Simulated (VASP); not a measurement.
# LaZn in VASP: notebook

Runs on LaZn. Level: PBEsol. Tasks: single point.

Everything below comes from runs of VASP 6.6.1. Logs are shortened: lines on timing, memory, paths and dates and some standing lists are left out, and cuts for length are marked.

### Step 1. The cell of the first run

It takes space group P4mm (No. 99, tetragonal). The conventional cell has a = 3.693 Å, b = 3.693 Å, c = 3.693 Å, α = 90.00°, β = 90.00°, γ = 90.00°. La (site symmetry 4mm) has 8 Zn at 3.19 to 3.21 Å and 6 La at 3.69 Å within 4.2 Å. Within 4.2 Å of Zn (site symmetry 4mm) lie 8 La at 3.19 to 3.21 Å and 6 Zn at 3.69 Å.

### Step 2. Single point, PBEsol (atom 1 (La) moved 0.02 Å along y)

Contents of INCAR:

```
  PREC = Accurate
  ENCUT = 520
  EDIFF = 1E-6
  ISMEAR = 0
  SIGMA = 0.05
  LREAL = False
  LASPH = True
  NELM = 60
  ALGO = Fast
  ISIF = 2
  LWAVE = False
  LCHARG = False
  GGA = PS
  NBANDS = 18
```

Contents of KPOINTS:

```
Automatic mesh
0
Gamma
  8 8 8
```

Contents of POSCAR:

```
LaZn
1.0
    3.6934952855      0.0000000000      0.0000000000
    0.0000000000      3.6934952855      0.0000000000
    0.0000000000      0.0000000000      3.6934952855
La Zn
1 1
Direct
    0.0000000000      0.0054149250      0.0000000000
    0.5000000000      0.5000000000      0.5000000000
```

Potentials or basis: VASP PAW PBE potentials, release 64 (La, Zn).

Launch:

```console
cat potpaw_PBE.64/La/POTCAR potpaw_PBE.64/Zn/POTCAR > POTCAR
mpirun -np 1 vasp_std > vasp.out
```

OUTCAR:

```text
PREC = Accurate
   ENCUT = 520
   EDIFF = 1E-6
   ISMEAR = 0
   LREAL = False
   LASPH = True
   NELM = 60
   ISIF = 2
   GGA = PS

 ion  position               nearest neighbor table
   1  0.000  0.005  0.000-   2 3.19   2 3.19   2 3.19   2 3.19   2 3.21   2 3.21   2 3.21   2 3.21

   2  0.500  0.500  0.500-   1 3.19   1 3.19   1 3.19   1 3.19   1 3.21   1 3.21   1 3.21   1 3.21

  LATTYP: Found a simple cubic cell.
 ALAT       =     3.6934952855

  Lattice vectors:

 A1 = (   3.6934952855,   0.0000000000,   0.0000000000)
 A2 = (   0.0000000000,   3.6934952855,   0.0000000000)
 A3 = (   0.0000000000,   0.0000000000,   3.6934952855)

Analysis of symmetry for initial positions (statically):
=====================================================================
 Subroutine PRICEL returns:
 Original cell was already a primitive cell.

 Routine SETGRP: Setting up the symmetry group for a
 simple cubic supercell.

 Subroutine GETGRP returns: Found  8 space group operations
 (whereof  8 operations were pure point group operations)
 out of a pool of 48 trial point group operations.

The static configuration has the point symmetry C_4v.

Analysis of symmetry for dynamics (positions and initial velocities):
=====================================================================
 Subroutine PRICEL returns:
 Original cell was already a primitive cell.

 Routine SETGRP: Setting up the symmetry group for a
 simple cubic supercell.

 Subroutine GETGRP returns: Found  8 space group operations
 (whereof  8 operations were pure point group operations)
 out of a pool of 48 trial point group operations.

The dynamic configuration has the point symmetry C_4v.

 Subroutine INISYM returns: Found  8 space group operations
 (whereof  8 operations are pure point group operations),
 and found     1 'primitive' translations

----------------------------------------------------------------------------------------

                                     Primitive cell

  volume of cell :      50.3863

  direct lattice vectors                    reciprocal lattice vectors
     3.693495286  0.000000000  0.000000000     0.270746251  0.000000000  0.000000000
     0.000000000  3.693495286  0.000000000     0.000000000  0.270746251  0.000000000
     0.000000000  0.000000000  3.693495286     0.000000000  0.000000000  0.270746251

  length of vectors
     3.693495286  3.693495286  3.693495286     0.270746251  0.270746251  0.270746251

  position of ions in fractional coordinates (direct lattice)
     0.000000000  0.005414925  0.000000000
     0.500000000  0.500000000  0.500000000

  ion indices of the primitive-cell ions
   primitive index   ion index
                 1           1
                 2           2

----------------------------------------------------------------------------------------

 KPOINTS: Automatic mesh

Automatic generation of k-mesh.
 Grid dimensions read from file:
 generate k-points for:    8    8    8

 Generating k-lattice:

  Cartesian coordinates                     Fractional coordinates (reciprocal lattice)
     0.033843281  0.000000000  0.000000000     0.125000000  0.000000000  0.000000000
     0.000000000  0.033843281  0.000000000     0.000000000  0.125000000  0.000000000
     0.000000000  0.000000000  0.033843281     0.000000000  0.000000000  0.125000000

  Length of vectors
     0.033843281  0.033843281  0.033843281

  Shift w.r.t. Gamma in fractional coordinates (k-lattice)
     0.000000000  0.000000000  0.000000000

 Subroutine IBZKPT returns following result:
 ===========================================

 Found     75 irreducible k-points:

 Following reciprocal coordinates:
            Coordinates               Weight
  0.000000  0.000000  0.000000      1.000000
  0.125000  0.000000  0.000000      4.000000
  0.000000  0.125000  0.000000      2.000000
  0.250000  0.000000  0.000000      4.000000
  0.000000  0.250000  0.000000      2.000000
  0.375000  0.000000  0.000000      4.000000
[... 16 lines left out ...]
  0.375000  0.250000  0.000000      8.000000
  0.000000  0.375000  0.250000      8.000000
 [... further k-points ...]
   k-points           NKPTS =     75   k-points in BZ     NKDIM =     75   number of bands    NBANDS=     18
   number of dos      NEDOS =    301   number of ions     NIONS =      2
   total plane-waves  NPLWV =  21952
   dimension x,y,z NGX =    28 NGY =   28 NGZ =   28
   dimension x,y,z NGXF=    56 NGYF=   56 NGZF=   56
   ions per type =               1   1
   NGX,Y,Z   is equivalent  to a cutoff of  12.60, 12.60, 12.60 a.u.
   NGXF,Y,Z  is equivalent  to a cutoff of  25.21, 25.21, 25.21 a.u.
 SYSTEM =  unknown system
   PREC   = accura    normal or accurate (medium, high low for compatibility)
   ISTART =      0    job   : 0-new  1-cont  2-samecut
   ICHARG =      2    charge: 1-file 2-atom 10-const
   ISPIN  =      1    spin polarized calculation?
   LNONCOLLINEAR =      F non collinear calculations
   LSORBIT =      F    spin-orbit coupling
   LASPH  =      T    aspherical Exc in radial PAW
   ENCUT  =  520.0 eV  38.22 Ry    6.18 a.u.   6.87  6.87  6.87*2*pi/ulx,y,z
   NELM   =     60;   NELMIN=  2; NELMDL= -5     # of ELM steps
   EDIFF  = 0.1E-05   stopping-criterion for ELM
   LREAL  =      F    real-space projection
[... 7 lines left out ...]
   TEBEG  =    0.0;   TEEND  =   0.0 temperature during run
   PSTRESS=    0.0 pullay stress
   NELECT =      23.0000    total number of electrons
   NUPDOWN=      -1.0000    fix difference up-down
   EMIN   =  10.00;   EMAX   =-10.00  energy-range for DOS
   EFERMI =   0.00;   METHOD = LEGACY
   ISMEAR =     0;   SIGMA  =   0.05  broadening in eV -4-tet -1-fermi 0-gaus
   EFERMI_NEDOS =   21; number of points for ismear=-14 and -15
   IALGO  =     68    algorithm
   IMIX   =      4    mixing-type and parameters
     AMIX     =   0.40;   BMIX     =  1.00
     AMIX_MAG =   1.60;   BMIX_MAG =  1.00
  volume/ion in A,a.u.               =      25.19       170.01
  Fermi-wavevector in a.u.,A,eV,Ry     =   1.260511  2.382020 21.618126  1.588887
  Thomas-Fermi vector in A             =   2.394017
   LORBIT       =      0    0 simple, 1 ext, 2 COOP (PROOUT), +10 PAW based schemes
   GGA     = PS    functional components
   LHFCALC =     F    Hartree Fock is set to
   AEXX    =    0.0000 exact exchange contribution
   IVDW    =     0    specifies the selected vdW correction
   LEPSILON=     F    determine dielectric tensor
   LRPA    =     F    only Hartree local field effects (RPA)
 non-spin polarized calculation
 RMM-DIIS sequential band-by-band and
 Gauss-broadening in eV      SIGMA  =   0.05
  energy-cutoff  :      520.00
  volume of cell :       50.39
 maximum number of plane-waves:      1376
 NGX is ok and might be reduce to    28
   NGX = 13   NGY = 13   NGZ = 13

 number of electron      23.0000020 magnetization

 Free energy of the ion-electron system (eV)
  ---------------------------------------------------
  ext. energy  EPLUGINS =         0.00000000
  ---------------------------------------------------
  free energy    TOTEN  =        -7.47640904 eV

  energy without entropy =       -7.47123702  energy(sigma->0) =       -7.47382303

 E-fermi :   6.4800     XC(G=0): -10.4641

 val. band max:        6.4644841504   @ k =   0.0000   0.2500   0.1250
 cond. band min:       6.5037569501   @ k =   0.2500   0.1250   0.1250
 fundamental gap:      0.0392727996
 Fermi energy:         6.4800197523

 k-point     1 :       0.0000    0.0000    0.0000
  band No.  band energies     occupation
      1     -26.1953      2.00000
      2      -9.5043      2.00000
      3      -9.5043      2.00000
      4      -9.5042      2.00000
      5      -0.6013      2.00000
      6      -0.6011      2.00000
[... 10 lines left out ...]
     17       8.5677      0.00000
     18       8.8462      0.00000

 k-point     2 :       0.1250    0.0000    0.0000
  band No.  band energies     occupation
      1     -26.1833      2.00000
      2      -9.6619      2.00000
      3      -9.4916      2.00000
      4      -9.4915      2.00000
      5      -0.5930      2.00000
      6      -0.5692      2.00000
[... 10 lines left out ...]
     17       8.5775      0.00000
     18       8.5798      0.00000

 k-point     3 :       0.0000    0.1250    0.0000
  band No.  band energies     occupation
      1     -26.1833      2.00000
      2      -9.6618      2.00000
      3      -9.4916      2.00000
      4      -9.4916      2.00000
      5      -0.5932      2.00000
      6      -0.5690      2.00000
[... 10 lines left out ...]
     17       8.5775      0.00000
     18       8.8278      0.00000

 k-point     4 :       0.2500    0.0000    0.0000
  band No.  band energies     occupation
      1     -26.1540      2.00000
      2     -10.0178      2.00000
      3      -9.4607      2.00000
      4      -9.4606      2.00000
      5      -0.5735      2.00000
      6      -0.4950      2.00000
[... 10 lines left out ...]
     17       8.6068      0.00000
     18       8.6167      0.00000

 k-point     5 :       0.0000    0.2500    0.0000
  band No.  band energies     occupation
      1     -26.1540      2.00000
      2     -10.0177      2.00000
      3      -9.4607      2.00000
      4      -9.4607      2.00000
      5      -0.5736      2.00000
      6      -0.4948      2.00000
[... 10 lines left out ...]
     17       8.6067      0.00000
     18       8.6160      0.00000

 k-point     6 :       0.3750    0.0000    0.0000
  band No.  band energies     occupation
      1     -26.1244      2.00000
      2     -10.3452      2.00000
      3      -9.4296      2.00000
      4      -9.4295      2.00000
      5      -0.5540      2.00000
      6      -0.4355      2.00000
[... 307 lines left out ...]
 k-point    21 :       0.2500    0.2500    0.0000
  band No.  band energies     occupation
      1     -26.1139      2.00000
      2      -9.9762      2.00000
      3      -9.9147      2.00000
      4      -9.4146      2.00000
      5      -0.5358      2.00000
      6      -0.4833      2.00000
[... 10 lines left out ...]
     17       8.6575      0.00000
     18       8.7785      0.00000

 k-point    22 :       0.2500    0.0000    0.2500
  band No.  band energies     occupation
      1     -26.1139      2.00000
      2      -9.9763      2.00000
      3      -9.9148      2.00000
      4      -9.4145      2.00000
      5      -0.5357      2.00000
      6      -0.4834      2.00000
[... 10 lines left out ...]
     17       8.6555      0.00000
     18       8.7968      0.00000

 k-point    23 :       0.3750    0.2500    0.0000
  band No.  band energies     occupation
      1     -26.0851      2.00000
      2     -10.2590      2.00000
      3      -9.8921      2.00000
      4      -9.3815      2.00000
      5      -0.5301      2.00000
      6      -0.5019      2.00000
[... 10 lines left out ...]
     17       8.7158      0.00000
     18       8.8389      0.00000

 k-point    24 :       0.0000    0.3750    0.2500
  band No.  band energies     occupation
      1     -26.0851      2.00000
      2     -10.2588      2.00000
      3      -9.8922      2.00000
      4      -9.3815      2.00000
      5      -0.5301      2.00000
      6      -0.5019      2.00000
[... 10 lines left out ...]
     17       8.7119      0.00000
     18       8.8357      0.00000

 [... further k-points ...]

------------------------ aborting loop because EDIFF is reached ----------------------------------------

  FORCE on cell =-STRESS in cart. coord.  units (eV):
  Direction    XX          YY          ZZ          XY          YZ          ZX
  --------------------------------------------------------------------------------------
  -------------------------------------------------------------------------------------
  Total        0.0114537      0.0115798      0.0114537      0.0000000      0.0000000      0.0000000
  in kB        0.3642019      0.3682119      0.3642019      0.0000000      0.0000000      0.0000000
  external PRESSURE =       0.3655386 kB  Pullay stress =       0.0000000 kB

 VOLUME and BASIS-vectors are now :
 -----------------------------------------------------------------------------
  energy-cutoff  :      520.00
  volume of cell :       50.39
      direct lattice vectors                 reciprocal lattice vectors
     3.693495286  0.000000000  0.000000000     0.270746251  0.000000000  0.000000000
     0.000000000  3.693495286  0.000000000     0.000000000  0.270746251  0.000000000
     0.000000000  0.000000000  3.693495286     0.000000000  0.000000000  0.270746251

 POSITION                                       TOTAL-FORCE (eV/Angst)
 -----------------------------------------------------------------------------------
      0.00000      0.02000      0.00000        -0.000000     -0.046904      0.000000
      1.84675      1.84675      1.84675         0.000000      0.046904     -0.000000
 -----------------------------------------------------------------------------------
    total drift:                                0.000000      0.000497      0.000000

  FREE ENERGIE OF THE ION-ELECTRON SYSTEM (eV)
  ---------------------------------------------------
  free  energy   TOTEN  =        -7.4764090441 eV

  energy  without entropy=       -7.4712370239  energy(sigma->0) =       -7.47382303
```

Run time: 62 s. Hardware: 1 thread of Intel Xeon 6975P-C (Granite Rapids), shared host; peak memory 0.22 GiB.

Results:

| Property | Result |
| --- | --- |
| Free energy | -7.4764 eV |
| Pressure | 0.0 GPa |
| Largest force | 0.047 eV/Å |
| Band gap on the k mesh | zero (an odd number of electrons rules out a gap without spin polarisation) |

Forces on the atoms (eV/Å):
```
La   0.000 -0.047  0.000
Zn   0.000  0.047  0.000
```

Levels at points of the mesh, in eV from the Fermi level:
```
           k point  band 8  band 9  band 10  band 11  band 12  band 13  band 14  band 15  band 16  band 17
(0.00, 0.00, 0.00)   -6.92   -6.92    -6.15    -0.44    -0.44     1.92     1.92     1.92     2.09     2.09
(0.50, 0.00, 0.00)   -6.91   -6.88    -3.24    -2.60     0.07     1.19     1.19     1.75     2.00     2.17
(0.00, 0.50, 0.00)   -6.91   -6.88    -3.24    -2.60     0.07     1.19     1.19     1.75     2.00     2.18
(0.50, 0.50, 0.00)   -7.00   -6.80    -4.32     0.37     0.58     0.58     1.88     2.07     2.07     2.48
(0.50, 0.00, 0.50)   -7.00   -6.80    -4.32     0.37     0.58     0.58     1.88     2.07     2.07     2.47
(0.50, 0.50, 0.50)   -6.79   -6.79    -2.22    -2.22    -2.22    -1.57     2.12     2.12     2.12     2.41
```

Caveat: the cell differs from its parent crystal (atom 1 (La) moved 0.02 Å along y); the PAW data sets were made with another functional, which shifts forces and pressure a little; spin-orbit coupling is left out, which moves the levels of the heavy elements.

### Step 3. Single point, PBEsol

This run uses another cell than the first one, of 25.95 Å³/atom.

Contents of INCAR:

```
SYSTEM = LaZn
ALGO     = Fast           ! electronic algorithm
EDIFF    = 1E-7           ! SCF threshold, eV
ENCUT    = 520            ! plane-wave cutoff, eV
GGA      = PS             ! functional
ISIF     = 2              ! what is computed and relaxed
ISMEAR   = 0              ! smearing method
LASPH    = .True.         ! aspherical terms in the spheres
LCHARG   = .True.         ! write CHGCAR
LELF     = .True.         ! ELF
LREAL    = .False.        ! projectors in reciprocal space
LVHAR    = .True.       
LWAVE    = .False.        ! write WAVECAR
NBANDS   = 18             ! bands
NELM     = 100            ! most SCF steps
PREC     = Accurate       ! precision mode
SIGMA    = 0.05           ! smearing width, eV
```

Contents of KPOINTS:

```
k-points
0
Gamma
  8 8 8
  0 0 0
```

Contents of POSCAR:

```
LaZn
1.0
    3.8043001441      0.0000000000      0.0000000000
    0.0000000000      3.6934952855      0.0000000000
    0.0000000000      0.0000000000      3.6934952855
La Zn
1 1
Direct
    0.0000000000      0.0000000000      0.0000000000
    0.5000000000      0.5000000000      0.5000000000
```

Potentials or basis: VASP PAW PBE potentials, release 64 (La, Zn).

Launch:

```console
cat potpaw_PBE.64/La/POTCAR potpaw_PBE.64/Zn/POTCAR > POTCAR
mpirun -np 1 vasp_std > vasp.out
```

It took 87 s on 1 thread of Intel Xeon 6975P-C (Granite Rapids), shared host; peak memory 0.23 GiB.

It converged, with:

```yaml
Free_energy: -7.4668 eV
Pressure: -1.5 GPa
Band_gap_on_the_k_mesh: zero (an odd number of electrons rules out a gap without spin polarisation)
```

Stress tensor (GPa, compression positive):
```
-2.14  0.00  0.00
 0.00 -1.14  0.00
 0.00  0.00 -1.14
```

Levels at points of the mesh, in eV from the Fermi level:
```
           k point  band 7  band 8  band 9  band 10  band 11  band 12  band 13  band 14  band 15  band 16
(0.00, 0.00, 0.00)   -6.88   -6.88   -6.87    -6.08    -0.43    -0.41     1.78     1.88     1.88     1.98
(0.50, 0.00, 0.00)   -6.87   -6.86   -6.85    -3.38    -2.60     0.00     1.33     1.33     1.70     1.91
(0.00, 0.50, 0.00)   -6.87   -6.87   -6.83    -3.22    -2.56     0.13     0.89     1.32     1.70     1.93
(0.50, 0.50, 0.00)   -6.94   -6.94   -6.76    -4.28     0.29     0.48     0.59     1.85     1.97     1.98
(0.00, 0.50, 0.50)   -6.96   -6.96   -6.75    -4.16     0.46     0.54     0.54     1.77     2.00     2.00
(0.50, 0.50, 0.50)   -6.87   -6.76   -6.75    -2.18    -2.10    -2.10    -1.57     2.03     2.03     2.05
```

Caveat: the PAW data sets were made with another functional, which shifts forces and pressure a little; spin-orbit coupling is left out, which moves the levels of the heavy elements.

The gap in the log of VASP goes by the Fermi energy; the results here count the filled bands.